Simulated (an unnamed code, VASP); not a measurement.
# Si10BC183 (annealed Voronoi polycrystal of C with 5 % Si on C sites (3 grains at the start)) in two plane-wave programs, part 2 of 2

Aim: how closely do two programs agree when they are given the same cell, functional and k mesh? Of the first pair: The structure shown is the start of the unnamed-code relaxation below; VASP solves that cell, so the two are compared at the walk's first step.

VASP 6.6.1 and the unnamed code.

So far: Set-up; the unnamed code: relaxation, PBE; VASP: single point, PBE, start cell, pair 1.

### Step 4. Differences

Known differences besides the potentials themselves: the cutoff is 420 eV in the unnamed code and 520 eV in VASP (PREC = Accurate, projectors in real space). Total energies have different zeros and are not compared.

Forces on 10 of the 194 atoms, those with the largest forces and the largest differences (eV/Å; atoms numbered as in POSCAR):

| atom | unnamed code x, y, z | VASP x, y, z |
| --- | --- | --- |
| C60 | -0.102, 0.217, -0.451 | -0.118, 0.202, -0.494 |
| C101 | -0.014, 0.025, 0.017 | -0.049, 0.084, -0.005 |
| C104 | -0.015, 0.047, -0.021 | -0.030, -0.029, -0.028 |
| C127 | 0.035, 3.413, 1.091 | 0.040, 3.400, 1.087 |
| C135 | -0.049, -0.019, -0.083 | -0.043, -0.042, -0.148 |
| C175 | 0.042, -2.053, 0.714 | 0.053, -2.048, 0.742 |
| C179 | -0.566, -0.358, -3.152 | -0.559, -0.352, -3.136 |
| C182 | -0.037, -0.156, 0.471 | -0.051, -0.171, 0.476 |
| Si193 | 0.711, 0.082, -0.467 | 0.713, 0.083, -0.469 |
| B194 | 0.792, -1.442, 1.590 | 0.794, -1.437, 1.596 |

The forces differ by 19 meV/Å r.m.s., which is 7.7 % of the r.m.s. force of 0.250 eV/Å (both taken over all components).

### Step 5. The unnamed code: relaxation, PBE

This run makes the geometry at which the two programs are then compared.

The structure compared here is the end of the unnamed-code relaxation.

This is the run of step 2 again, met here at its other cell.

### Step 6. VASP: single point, PBE, relaxed atoms in a fixed cell, pair 2

The same cell, functional, mesh and smearing now go to VASP, with its own data sets.

Contents of INCAR:

```
SYSTEM = Si10BC183
PREC = Accurate
ENCUT = 520
EDIFF = 1E-06
NELM = 120
ISMEAR = -1
SIGMA = 0.05
LREAL = Auto
ALGO = Normal
GGA = PE
NBANDS = 523
LORBIT = 11
LWAVE = .FALSE.
LCHARG = .FALSE.
ISIF = 2
LASPH = .TRUE.
GGA_COMPAT = .FALSE.
```

Contents of POSCAR:

```
Si10BC183
1.0
   13.2523500000      0.0000000000      0.0000000000
    0.0000000000     10.4338100000      0.0000000000
    0.0000000000      0.0000000000     11.1460800000
C Si B
183 10 1
Direct
    0.9907000000      0.1974500000      0.5236300000
    0.9131600000      0.5680200000      0.0637400000
[... 57 atom lines left out ...]
    0.3840400000      0.8097700000      0.5680000000
    0.3501700000      0.7496800000      0.4457000000
    0.5026600000      0.0179400000      0.4134200000
    0.5053500000      0.8891600000      0.3450400000
    0.3782100000      0.5984600000      0.6891500000
[... 18 atom lines left out ...]
    0.4518000000      0.9248700000      0.0501300000
[... 16 atom lines left out ...]
    0.4784900000      0.6939700000      0.9974700000
[... 4 atom lines left out ...]
    0.5380500000      0.6239600000      0.8329400000
[... 1 atom line left out ...]
    0.2851200000      0.7969900000      0.0085400000
[... 11 atom lines left out ...]
    0.6849800000      0.0325400000      0.8127800000
[... 5 atom lines left out ...]
    0.5617800000      0.2079200000      0.6720800000
[... 1 atom line left out ...]
    0.4355500000      0.0886200000      0.7745400000
[... 1 atom line left out ...]
    0.5218000000      0.1708600000      0.9737100000
[... 2 atom lines left out ...]
    0.4255300000      0.1221000000      0.9087100000
    0.3641500000      0.2592700000      0.9080500000
    0.6661700000      0.9724500000      0.5551400000
    0.4843400000      0.1683500000      0.5692200000
[... 2 atom lines left out ...]
    0.4974900000      0.2795700000      0.4762900000
[... 1 atom line left out ...]
    0.3202600000      0.0827100000      0.4886900000
    0.4420100000      0.1959500000      0.6889500000
    0.3870100000      0.3276100000      0.6981000000
    0.3003600000      0.3152000000      0.7984800000
[... 2 atom lines left out ...]
    0.2378600000      0.0883700000      0.5696000000
[... 1 atom line left out ...]
    0.4800600000      0.5499500000      0.7411000000
    0.2087300000      0.9410100000      0.7730000000
    0.1635300000      0.0101100000      0.8720900000
    0.1610600000      0.1449900000      0.8701400000
[... 9 atom lines left out ...]
    0.6551900000      0.8461300000      0.9874200000
[... 6 atom lines left out ...]
    0.6317700000      0.8783600000      0.6566800000
    0.5824900000      0.6230900000      0.7109900000
[... 1 atom line left out ...]
    0.5988100000      0.8372000000      0.8820800000
    0.3990800000      0.9873400000      0.9600100000
    0.6363900000      0.9136700000      0.7797800000
    0.5013600000      0.7527300000      0.8718700000
    0.4260300000      0.8119300000      0.7809100000
[... 1 atom line left out ...]
    0.6163900000      0.0227300000      0.4551600000
    0.6135600000      0.7423800000      0.6185600000
    0.4200200000      0.9340400000      0.5966600000
    0.1892200000      0.9765200000      0.6448000000
    0.4305200000      0.0424900000      0.5160200000
    0.3890600000      0.7375500000      0.6774700000
[... 3 atom lines left out ...]
    0.5722600000      0.7651700000      0.4480300000
[... 5 atom lines left out ...]
    0.7012000000      0.1549700000      0.6947800000
    0.3170100000      0.8822700000      0.8651700000
    0.4408100000      0.9525300000      0.7277700000
```

Contents of KPOINTS:

```
Automatic mesh
0
Gamma
1 1 1
0 0 0
```

PAW data sets: C, Si and B (PBE family, release 64).

Run with:

```sh
> export OMP_NUM_THREADS=3
> mpirun -np 1 vasp_gam
```

Numbers of over 12 decimals in the logs are rounded to 6 here.

The log of the run:

```text
[... set-up lines as in an earlier step ...]
 entering main loop
       N       E                     dE             d eps       ncg     rms          rms(c)
DAV:   1     0.527187056587E+04    0.52719E+04   -0.45294E+05  1054   0.149E+03
DAV:   2    -0.115448581565E+04   -0.64264E+04   -0.60359E+04  1305   0.337E+02
DAV:   3    -0.168079268926E+04   -0.52631E+03   -0.50986E+03  1276   0.927E+01
DAV:   4    -0.169657730081E+04   -0.15785E+02   -0.15631E+02  1260   0.170E+01
[...]
DAV:  19    -0.160205725053E+04   -0.49662E-05   -0.17807E-05  1188   0.643E-03    0.592E-03
DAV:  20    -0.160205725229E+04   -0.17609E-05   -0.55044E-06  1156   0.335E-03    0.255E-03
DAV:  21    -0.160205725254E+04   -0.24261E-06   -0.81653E-07   724   0.134E-03
   1 F= -.16020573E+04 E0= -.16019673E+04  d E =-.179974E+00
```

OUTCAR, selected parts (step 6):

```text
  FREE ENERGIE OF THE ION-ELECTRON SYSTEM (eV)
  ---------------------------------------------------
  free  energy   TOTEN  =     -1602.0572525358 eV

  energy  without entropy=    -1601.8772789567  energy(sigma->0) =    -1601.96726575
```

The run ends at a pressure of 1.42 GPa, with forces up to 0.072 eV/Å.

### Step 7. Comparison

The largest component of a force difference here is 66 meV/Å.

### Step 8. Outcome

```
r.m.s. force difference (single point, PBE, start cell, pair 1)                    : 7.7 % of the r.m.s. force
r.m.s. force difference (single point, PBE, relaxed atoms in a fixed cell, pair 2) : 19 meV/Å
```

**Reading.** The r.m.s. force difference is 7.7 % of the r.m.s. force (single point, PBE, start cell, pair 1), beyond the 3 % picked in this series as the mark of a large difference. What causes the difference of the single point, PBE, start cell, pair 1 pair stays open here. What causes the difference of the single point, PBE, relaxed atoms in a fixed cell, pair 2 pair stays open here. Such differences can come from data sets, numerical settings and the points named under the comparisons, not from the functional's error against experiment.

[Lines on the potential files, build, host, timing and source positions are cut from VASP's logs without a mark.]

[Logs are printed without paths, hosts, clocks, repeated set-up lines and the standing remarks that a program may print on its own settings, such as how far it seeks lower states.]

[Hosts, paths, dates, database ids (printed as entryN), source tags and the programs' standing remarks are cut or masked in the printed files.]

[VASP runs that did not converge can be left out without a line of their own.]
